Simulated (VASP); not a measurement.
A slab of WSe2 (9 atoms) lies on a slab of Pt (16 atoms), which is strained to the upper slab's lattice; vacuum lies outside, and all atoms relax. 2 lateral placings were started. The work of adhesion counts from the two slabs relaxed apart in the same cell; bare or polar faces keep loose bonds or charge there, which raises it. All values below come from PBE GGA with D3 dispersion (Becke-Johnson damping), VASP's PBE PAW potentials (set 64) (plane waves; VASP). Run with PREC = Normal, LREAL = Auto, 350 eV cut-off, 5×5×1 Γ-centred mesh, first-order Methfessel-Paxton smearing of 0.10 eV, potentials Pt W Se.

The placing of lowest energy ends as:

```xyz
25
Lattice="5.6811 0.0000 0.0000 -2.8406 4.9200 0.0000 0.0000 0.0000 28.0333" Properties=species:S:1:pos:R:3 pbc="T T T"
Pt     5.6794     0.0012     7.7260
Pt    -0.0049     1.6288     9.9661
Pt     1.4203     0.8200    12.1542
Pt    -0.0297     0.0525    14.4237
Pt    -1.4203     2.4600     7.7327
Pt    -1.4081     4.1013     9.9661
Pt     0.0295     3.2560    12.1483
Pt    -1.4203     2.4600    14.3219
Pt    -0.0002     4.9179     7.7260
Pt     2.8334     1.6499     9.9661
Pt     4.2253     0.8065    12.1483
Pt    -0.0306     4.8680    14.4237
Pt     1.4222     2.4609     7.7260
Pt     1.4203     4.1000     9.9725
Pt     2.8466     3.3176    12.1483
Pt     1.4806     2.4594    14.4237
W      3.3152     0.8213    18.5689
W      3.3145     4.0983    18.5689
W      0.4717     2.4604    18.5689
Se     2.3647     2.4600    20.2511
Se     2.3517     2.4605    16.8790
Se     5.2089     0.8179    20.2511
Se     5.2150     0.8064    16.8790
Se    -0.4722     4.1021    20.2511
Se    -0.4653     4.1131    16.8790
```

**Question.** Give the work of adhesion of this placing, and how much the placing matters.

**Answer.** 1.40 J/m²; the other placings bind by up to 0.00 J/m² less. This is a chemically bonded contact.
| placing | work of adhesion (J/m²) | distance between the slabs (Å) | work function on the WSe2 side (eV) | on the Pt side (eV) |
|---|---|---|---|---|
| 1 | 1.40 | 2.45 | 4.40 | 5.62 |
| 2 | 1.40 | 2.46 | 4.40 | 5.62 |

Runs of the series that failed, ran out of time, didn't relax or are held back are left out.
